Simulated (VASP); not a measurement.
# LaTl (Pm-3m) in VASP: further runs

LaTl is run at these levels: PBEsol; tasks: single point.

All numbers are computed with VASP 6.6.1; they aren't measurements. Logs are shortened: lines on timing, memory, paths and dates and some standing lists are left out, and cuts for length are marked.

## 1. The cell of the first run

Symmetry: Pm-3m, No. 221, cubic system. The conventional cell has a = 3.864 Å, b = 3.864 Å, c = 3.864 Å, α = 90.00°, β = 90.00°, γ = 90.00°. Within 4.4 Å of La (site symmetry m-3m) lie 8 Tl at 3.35 Å and 6 La at 3.86 Å. Tl (site symmetry m-3m) has 8 La at 3.35 Å and 6 Tl at 3.86 Å within 4.4 Å.

## 2. Single point, PBEsol (28.85 Å³/atom)

INCAR

```
SYSTEM = LaTl
  PREC = Accurate
  ENCUT = 520
  EDIFF = 1E-7
  ISMEAR = 0
  SIGMA = 0.05
  LREAL = .FALSE.
  LASPH = .TRUE.
  NELM = 100
  ALGO = Normal
  ISIF = 2
  LWAVE = .FALSE.
  LCHARG = .TRUE.
  GGA = PS
  LELF = .TRUE.
  LVHAR = .TRUE.
  NBANDS = 19
```

KPOINTS

```
Automatic mesh
0
G
  8 8 8
  0 0 0
```

POSCAR

```
LaTl
1.0
    3.8641417988      0.0000000000      0.0000000000
    0.0000000000      3.8641417988      0.0000000000
    0.0000000000      0.0000000000      3.8641417988
La Tl
1 1
Direct
    0.0000000000      0.0000000000      0.0000000000
    0.5000000000      0.5000000000      0.5000000000
```

Potentials or basis: VASP PAW PBE potentials, release 64 (La, Tl_d).

Run with:

```console
$ cat potpaw_PBE.64/La/POTCAR potpaw_PBE.64/Tl_d/POTCAR > POTCAR
$ mpirun -np 1 vasp_std > vasp.out
```

OUTCAR:

```text
SYSTEM = LaTl
   PREC = Accurate
   ENCUT = 520
   EDIFF = 1E-7
   ISMEAR = 0
   LREAL = .FALSE.
   LASPH = .TRUE.
   NELM = 100
   ISIF = 2
   GGA = PS

 ion  position               nearest neighbor table
   1  0.000  0.000  0.000-   2 3.35   2 3.35   2 3.35   2 3.35   2 3.35   2 3.35   2 3.35   2 3.35

   2  0.500  0.500  0.500-   1 3.35   1 3.35   1 3.35   1 3.35   1 3.35   1 3.35   1 3.35   1 3.35

  LATTYP: Found a simple cubic cell.
 ALAT       =     3.8641417988

  Lattice vectors:

 A1 = (   3.8641417988,   0.0000000000,   0.0000000000)
 A2 = (   0.0000000000,   3.8641417988,   0.0000000000)
 A3 = (   0.0000000000,   0.0000000000,   3.8641417988)

Analysis of symmetry for initial positions (statically):
=====================================================================
 Subroutine PRICEL returns:
 Original cell was already a primitive cell.

 Routine SETGRP: Setting up the symmetry group for a
 simple cubic supercell.

 Subroutine GETGRP returns: Found 48 space group operations
 (whereof 48 operations were pure point group operations)
 out of a pool of 48 trial point group operations.

The static configuration has the point symmetry O_h .

Analysis of symmetry for dynamics (positions and initial velocities):
=====================================================================
 Subroutine PRICEL returns:
 Original cell was already a primitive cell.

 Routine SETGRP: Setting up the symmetry group for a
 simple cubic supercell.

 Subroutine GETGRP returns: Found 48 space group operations
 (whereof 48 operations were pure point group operations)
 out of a pool of 48 trial point group operations.

The dynamic configuration has the point symmetry O_h .

 Subroutine INISYM returns: Found 48 space group operations
 (whereof 48 operations are pure point group operations),
 and found     1 'primitive' translations

----------------------------------------------------------------------------------------

                                     Primitive cell

  volume of cell :      57.6978

  direct lattice vectors                    reciprocal lattice vectors
     3.864141799  0.000000000  0.000000000     0.258789675  0.000000000  0.000000000
     0.000000000  3.864141799  0.000000000     0.000000000  0.258789675  0.000000000
     0.000000000  0.000000000  3.864141799     0.000000000  0.000000000  0.258789675

  length of vectors
     3.864141799  3.864141799  3.864141799     0.258789675  0.258789675  0.258789675

  position of ions in fractional coordinates (direct lattice)
     0.000000000  0.000000000  0.000000000
     0.500000000  0.500000000  0.500000000

  ion indices of the primitive-cell ions
   primitive index   ion index
                 1           1
                 2           2

----------------------------------------------------------------------------------------

 KPOINTS: Automatic mesh

Automatic generation of k-mesh.
 Grid dimensions read from file:
 generate k-points for:    8    8    8

 Generating k-lattice:

  Cartesian coordinates                     Fractional coordinates (reciprocal lattice)
     0.032348709  0.000000000  0.000000000     0.125000000  0.000000000  0.000000000
     0.000000000  0.032348709  0.000000000     0.000000000  0.125000000  0.000000000
     0.000000000  0.000000000  0.032348709     0.000000000  0.000000000  0.125000000

  Length of vectors
     0.032348709  0.032348709  0.032348709

  Shift w.r.t. Gamma in fractional coordinates (k-lattice)
     0.000000000  0.000000000  0.000000000

 Subroutine IBZKPT returns following result:
 ===========================================

 Found     35 irreducible k-points:

 Following reciprocal coordinates:
            Coordinates               Weight
  0.000000  0.000000  0.000000      1.000000
  0.125000  0.000000  0.000000      6.000000
  0.250000  0.000000  0.000000      6.000000
  0.375000  0.000000  0.000000      6.000000
  0.500000  0.000000  0.000000      3.000000
  0.125000  0.125000  0.000000     12.000000
[... 16 lines left out ...]
  0.375000  0.375000  0.125000     24.000000
  0.500000  0.375000  0.125000     24.000000
 [... further k-points ...]
   k-points           NKPTS =     35   k-points in BZ     NKDIM =     35   number of bands    NBANDS=     19
   number of dos      NEDOS =    301   number of ions     NIONS =      2
   total plane-waves  NPLWV =  27000
   dimension x,y,z NGX =    30 NGY =   30 NGZ =   30
   dimension x,y,z NGXF=    60 NGYF=   60 NGZF=   60
   ions per type =               1   1
   NGX,Y,Z   is equivalent  to a cutoff of  12.91, 12.91, 12.91 a.u.
   NGXF,Y,Z  is equivalent  to a cutoff of  25.81, 25.81, 25.81 a.u.
 SYSTEM =  LaTl
   PREC   = accura    normal or accurate (medium, high low for compatibility)
   ISTART =      0    job   : 0-new  1-cont  2-samecut
   ICHARG =      2    charge: 1-file 2-atom 10-const
   ISPIN  =      1    spin polarized calculation?
   LNONCOLLINEAR =      F non collinear calculations
   LSORBIT =      F    spin-orbit coupling
   LASPH  =      T    aspherical Exc in radial PAW
   ENCUT  =  520.0 eV  38.22 Ry    6.18 a.u.   7.18  7.18  7.18*2*pi/ulx,y,z
   NELM   =    100;   NELMIN=  2; NELMDL= -5     # of ELM steps
   EDIFF  = 0.1E-06   stopping-criterion for ELM
   LREAL  =      F    real-space projection
   EDIFFG = 0.1E-05   stopping-criterion for IOM
   NSW    =      0    number of steps for IOM
   IBRION =     -1    ionic relax: 0-MD 1-quasi-New 2-CG
   NFREE  =      0    steps in history (QN), initial steepest desc. (CG)
   ISIF   =      2    stress and relaxation
   ISYM   =      2    0-nonsym 1-usesym 2-fastsym
   POTIM  = 0.5000    time-step for ionic-motion
   TEBEG  =    0.0;   TEEND  =   0.0 temperature during run
   PSTRESS=    0.0 pullay stress
   NELECT =      24.0000    total number of electrons
   NUPDOWN=      -1.0000    fix difference up-down
   EMIN   =  10.00;   EMAX   =-10.00  energy-range for DOS
   EFERMI =   0.00;   METHOD = LEGACY
   ISMEAR =     0;   SIGMA  =   0.05  broadening in eV -4-tet -1-fermi 0-gaus
   EFERMI_NEDOS =   21; number of points for ismear=-14 and -15
   IALGO  =     38    algorithm
   IMIX   =      4    mixing-type and parameters
     AMIX     =   0.40;   BMIX     =  1.00
     AMIX_MAG =   1.60;   BMIX_MAG =  1.00
  volume/ion in A,a.u.               =      28.85       194.68
  Fermi-wavevector in a.u.,A,eV,Ry     =   1.222059  2.309357 20.319326  1.493428
  Thomas-Fermi vector in A             =   2.357219
   LORBIT       =      0    0 simple, 1 ext, 2 COOP (PROOUT), +10 PAW based schemes
   GGA     = PS    functional components
   LHFCALC =     F    Hartree Fock is set to
   AEXX    =    0.0000 exact exchange contribution
   IVDW    =     0    specifies the selected vdW correction
   LEPSILON=     F    determine dielectric tensor
   LRPA    =     F    only Hartree local field effects (RPA)
 non-spin polarized calculation
 Gauss-broadening in eV      SIGMA  =   0.05
  energy-cutoff  :      520.00
  volume of cell :       57.70
 maximum number of plane-waves:      1596
 NGX is ok and might be reduce to    30
   NGX = 15   NGY = 15   NGZ = 15

 number of electron      23.9999997 magnetization

 Free energy of the ion-electron system (eV)
  ---------------------------------------------------
  ext. energy  EPLUGINS =         0.00000000
  ---------------------------------------------------
  free energy    TOTEN  =        -8.88666148 eV

  energy without entropy =       -8.88451219  energy(sigma->0) =       -8.88558684

 E-fermi :   8.4837     XC(G=0): -10.5836

 val. band max:        8.4825118567   @ k =   0.5000   0.2500   0.0000
 cond. band min:       8.4933085834   @ k =   0.3750   0.1250   0.0000
 fundamental gap:      0.0107967266
 Fermi energy:         8.4837215312

 k-point     1 :       0.0000    0.0000    0.0000
  band No.  band energies     occupation
      1     -24.2839      2.00000
      2      -7.7531      2.00000
      3      -7.7531      2.00000
      4      -7.7531      2.00000
      5      -2.9627      2.00000
      6      -2.9627      2.00000
[... 11 lines left out ...]
     18      10.4264      0.00000
     19      10.6487      0.00000

 k-point     2 :       0.1250    0.0000    0.0000
  band No.  band energies     occupation
      1     -24.2764      2.00000
      2      -7.8720      2.00000
      3      -7.7492      2.00000
      4      -7.7492      2.00000
      5      -2.9575      2.00000
      6      -2.9215      2.00000
[... 11 lines left out ...]
     18      10.4384      0.00000
     19      10.6483      0.00000

 k-point     3 :       0.2500    0.0000    0.0000
  band No.  band energies     occupation
      1     -24.2582      2.00000
      2      -8.1419      2.00000
      3      -7.7398      2.00000
      4      -7.7398      2.00000
      5      -2.9449      2.00000
      6      -2.8228      2.00000
[... 11 lines left out ...]
     18      10.4764      0.00000
     19      10.6475      0.00000

 k-point     4 :       0.3750    0.0000    0.0000
  band No.  band energies     occupation
      1     -24.2399      2.00000
      2      -8.3918      2.00000
      3      -7.7305      2.00000
      4      -7.7305      2.00000
      5      -2.9323      2.00000
      6      -2.7714      2.00000
[... 11 lines left out ...]
     18      10.5181      0.00000
     19      10.6467      0.00000

 k-point     5 :       0.5000    0.0000    0.0000
  band No.  band energies     occupation
      1     -24.2323      2.00000
      2      -8.4903      2.00000
      3      -7.7267      2.00000
      4      -7.7267      2.00000
      5      -2.9270      2.00000
      6      -2.7692      2.00000
[... 11 lines left out ...]
     18      10.5348      0.00000
     19      10.6469      0.00000
[... 334 lines left out ...]
      2      -8.2964      2.00000
      3      -8.0306      2.00000
      4      -7.7823      2.00000
      5      -2.8717      2.00000
      6      -2.8387      2.00000
[... 11 lines left out ...]
     18      10.6221      0.00000
     19      10.7115      0.00000

 k-point    22 :       0.5000    0.2500    0.1250
  band No.  band energies     occupation
      1     -24.2023      2.00000
      2      -8.3835      2.00000
      3      -8.0169      2.00000
      4      -7.7712      2.00000
      5      -2.8882      2.00000
      6      -2.8372      2.00000
[... 11 lines left out ...]
     18      10.6234      0.00000
     19      10.7658      0.00000

 k-point    23 :       0.3750    0.3750    0.1250
  band No.  band energies     occupation
      1     -24.1927      2.00000
      2      -8.2568      2.00000
      3      -8.2261      2.00000
      4      -7.7523      2.00000
      5      -2.9008      2.00000
      6      -2.8468      2.00000
[... 11 lines left out ...]
     18      10.6800      0.00000
     19      10.7559      0.00000

 k-point    24 :       0.5000    0.3750    0.1250
  band No.  band energies     occupation
      1     -24.1857      2.00000
      2      -8.3250      2.00000
      3      -8.2192      2.00000
      4      -7.7396      2.00000
      5      -2.9126      2.00000
      6      -2.8496      2.00000
[... 11 lines left out ...]
     18      10.6832      0.00000
     19      10.7836      0.00000

 [... further k-points ...]

------------------------ aborting loop because EDIFF is reached ----------------------------------------

  FORCE on cell =-STRESS in cart. coord.  units (eV):
  Direction    XX          YY          ZZ          XY          YZ          ZX
  --------------------------------------------------------------------------------------
  -------------------------------------------------------------------------------------
  Total        0.8462079      0.8462079      0.8462079      0.0000000      0.0000000     -0.0000000
  in kB       23.4978698     23.4978698     23.4978698      0.0000000      0.0000000     -0.0000000
  external PRESSURE =      23.4978698 kB  Pullay stress =       0.0000000 kB

 VOLUME and BASIS-vectors are now :
 -----------------------------------------------------------------------------
  energy-cutoff  :      520.00
  volume of cell :       57.70
      direct lattice vectors                 reciprocal lattice vectors
     3.864141799  0.000000000  0.000000000     0.258789675  0.000000000  0.000000000
     0.000000000  3.864141799  0.000000000     0.000000000  0.258789675  0.000000000
     0.000000000  0.000000000  3.864141799     0.000000000  0.000000000  0.258789675

 POSITION                                       TOTAL-FORCE (eV/Angst)
 -----------------------------------------------------------------------------------
      0.00000      0.00000      0.00000         0.000000      0.000000      0.000000
      1.93207      1.93207      1.93207         0.000000      0.000000      0.000000
 -----------------------------------------------------------------------------------
    total drift:                                0.000000      0.000000      0.000000

  FREE ENERGIE OF THE ION-ELECTRON SYSTEM (eV)
  ---------------------------------------------------
  free  energy   TOTEN  =        -8.8866614810 eV

  energy  without entropy=       -8.8845121906  energy(sigma->0) =       -8.88558684
```

Run time: 73 s. Hardware: 1 thread of Intel Xeon 8259CL, shared host; peak memory 0.21 GiB.

Results:

```
Free energy            : -8.8867 eV
Pressure               : 2.3 GPa
Band gap on the k mesh : zero (bands 12 and 13 overlap by 2.73 eV)
```

Caveat: the PAW data sets were made with another functional, which shifts forces and pressure a little; spin-orbit coupling is left out, which moves the levels of the heavy elements.

## 3. Single point, PBEsol (29.45 Å³/atom)

This run uses another cell than the first one, of 29.45 Å³/atom.

INCAR

```
PREC     = Accurate       # precision mode
ENCUT    = 520            # plane-wave cutoff, eV
EDIFF    = 1E-6           # SCF threshold, eV
ISMEAR   = 0              # smearing method
SIGMA    = 0.05           # smearing width, eV
LREAL    = F              # projectors in reciprocal space
LASPH    = T              # aspherical terms in the spheres
NELM     = 60             # most SCF steps
ALGO     = Fast           # electronic algorithm
ISIF     = 2              # what is computed and relaxed
LWAVE    = F              # write WAVECAR
LCHARG   = F              # write CHGCAR
GGA      = PS             # functional
NBANDS   = 19             # bands
```

KPOINTS

```
Automatic mesh
0
Gamma
  8 8 8
```

POSCAR

```
LaTl
1.0
    3.8907918947      0.0000000000      0.0000000000
    0.0000000000      3.8907918947      0.0000000000
    0.0000000000      0.0000000000      3.8907918947
La Tl
1 1
Direct
    0.0000000000      0.0000000000      0.0000000000
    0.5000000000      0.5000000000      0.5000000000
```

Potentials or basis: VASP PAW PBE potentials, release 64 (La, Tl_d).

Run with:

```console
$ cat potpaw_PBE.64/La/POTCAR potpaw_PBE.64/Tl_d/POTCAR > POTCAR
$ mpirun -np 1 vasp_std > vasp.out
```

Run time: 2.1 min. Hardware: 1 thread of Intel Xeon 8259CL, shared host; peak memory 0.21 GiB.

The run converged. Its results:

| Property | Result |
| --- | --- |
| Free energy | -8.8998 eV |
| Pressure | 1.1 GPa |
| Band gap on the k mesh | zero (bands 12 and 13 overlap by 2.67 eV) |

Levels at points of the mesh, in eV from the Fermi level:
```
           k point  band 9  band 10  band 11  band 12  band 13  band 14  band 15  band 16
(0.00, 0.00, 0.00)  -11.25    -8.11    -0.28    -0.28     1.57     1.57     1.57     1.88
(0.50, 0.00, 0.00)  -11.15    -6.04    -3.17    -0.06     0.57     0.57     1.70     1.82
(0.50, 0.50, 0.00)  -11.05    -6.38    -0.38    -0.38     0.29     1.62     1.84     1.84
(0.50, 0.50, 0.50)  -11.04    -4.68    -2.53    -2.53    -2.53     1.92     1.92     1.92
```

Caveat: the PAW data sets were made with another functional, which shifts forces and pressure a little; spin-orbit coupling is left out, which moves the levels of the heavy elements.

## 4. Single point, PBEsol (30.05 Å³/atom)

This run uses another cell than the first one, of 30.05 Å³/atom.

INCAR

```
PREC = Accurate ; ENCUT = 520
EDIFF = 1E-7 ; ISMEAR = 0
SIGMA = 0.05 ; LREAL = False
LASPH = True ; NELM = 60
ALGO = Normal ; ISIF = 2
LWAVE = False ; LCHARG = True
GGA = PS ; LELF = True
LVHAR = True ; NBANDS = 19
```

KPOINTS is that of step 3.

POSCAR

```
LaTl
1.0
    3.9170818266      0.0000000000      0.0000000000
    0.0000000000      3.9170818266      0.0000000000
    0.0000000000      0.0000000000      3.9170818266
La Tl
1 1
Direct
    0.0000000000      0.0000000000      0.0000000000
    0.5000000000      0.5000000000      0.5000000000
```

Run with:

```console
$ cat potpaw_PBE.64/La/POTCAR potpaw_PBE.64/Tl_d/POTCAR > POTCAR
$ mpirun -np 1 vasp_std > vasp.out
```

It took 64 s on 1 thread of Intel Xeon 8259CL, shared host; peak memory 0.21 GiB.

The run converged. Its results:

```
Free energy            : -8.9038 eV
Pressure               : -0.1 GPa
Band gap on the k mesh : zero (bands 12 and 13 overlap by 2.62 eV)
```

Levels at points of the mesh, in eV from the Fermi level:
| k point | band 9 | band 10 | band 11 | band 12 | band 13 | band 14 | band 15 | band 16 |
| --- | --- | --- | --- | --- | --- | --- | --- | --- |
| (0.00, 0.00, 0.00) | -11.22 | -8.04 | -0.27 | -0.27 | 1.53 | 1.53 | 1.53 | 1.83 |
| (0.50, 0.00, 0.00) | -11.13 | -6.04 | -3.14 | -0.04 | 0.57 | 0.57 | 1.65 | 1.77 |
| (0.50, 0.50, 0.00) | -11.03 | -6.33 | -0.40 | -0.40 | 0.26 | 1.57 | 1.78 | 1.78 |
| (0.50, 0.50, 0.50) | -11.03 | -4.69 | -2.47 | -2.47 | -2.47 | 1.86 | 1.86 | 1.86 |

Caveat: the PAW data sets were made with another functional, which shifts forces and pressure a little; spin-orbit coupling is left out, which moves the levels of the heavy elements.

## 5. Single point, PBEsol (30.54 Å³/atom)

This run uses another cell than the first one, of 30.54 Å³/atom.

INCAR

```
ALGO = Fast
EDIFF = 1E-6
ENCUT = 520
GGA = PS
ISIF = 2
ISMEAR = 0
LASPH = True
LCHARG = False
LREAL = False
LWAVE = False
NBANDS = 19
NELM = 80
PREC = Accurate
SIGMA = 0.05
```

KPOINTS

```
k-points
0
Gamma
  8 8 8
```

POSCAR

```
LaTl
1.0
    3.9383054940      0.0000000000      0.0000000000
    0.0000000000      3.9383054940      0.0000000000
    0.0000000000      0.0000000000      3.9383054940
La Tl
1 1
Direct
    0.0000000000      0.0000000000      0.0000000000
    0.5000000000      0.5000000000      0.5000000000
```

Run with:

```console
$ cat potpaw_PBE.64/La/POTCAR potpaw_PBE.64/Tl_d/POTCAR > POTCAR
$ mpirun -np 1 vasp_std > vasp.out
```

It took 2.5 min on 1 thread of Intel Xeon 8259CL, shared host; peak memory 0.21 GiB.

The run converged. Its results:

- Free energy: -8.9010 eV
- Pressure: -0.9 GPa
- Band gap on the k mesh: zero (bands 12 and 13 overlap by 2.58 eV)

Levels at points of the mesh, in eV from the Fermi level:
```tsv
k point	band 10	band 11	band 12	band 13	band 14	band 15
(0.00, 0.00, 0.00)	-7.98	-0.26	-0.26	1.49	1.49	1.49
(0.50, 0.00, 0.00)	-6.04	-3.11	-0.03	0.58	0.58	1.61
(0.50, 0.50, 0.00)	-6.29	-0.42	-0.42	0.25	1.54	1.74
(0.50, 0.50, 0.50)	-4.70	-2.42	-2.42	-2.42	1.81	1.81
```

Caveat: the PAW data sets were made with another functional, which shifts forces and pressure a little; spin-orbit coupling is left out, which moves the levels of the heavy elements.

## 6. Summary

```tsv
cell	gap on the mesh (eV)	pressure (GPa)
a = 3.864 Å, 2 atoms	none	2.3
a = 3.891 Å, 2 atoms	none	1.1
a = 3.917 Å, 2 atoms	none	-0.1
a = 3.938 Å, 2 atoms	none	-0.9
```

Alike in all rows: task single point; level PBEsol; potentials or basis VASP PAW PBE potentials, release 64 (La, Tl_d); no spin polarisation; k mesh 8 × 8 × 8; cutoff (eV) 520; smearing gaussian 0.05 eV.

Caveats: the PAW data sets were made with another functional, which shifts forces and pressure a little; spin-orbit coupling is left out, which moves the levels of the heavy elements.

Total energies depend on the potentials used, so only differences within one code and one set of settings carry meaning.
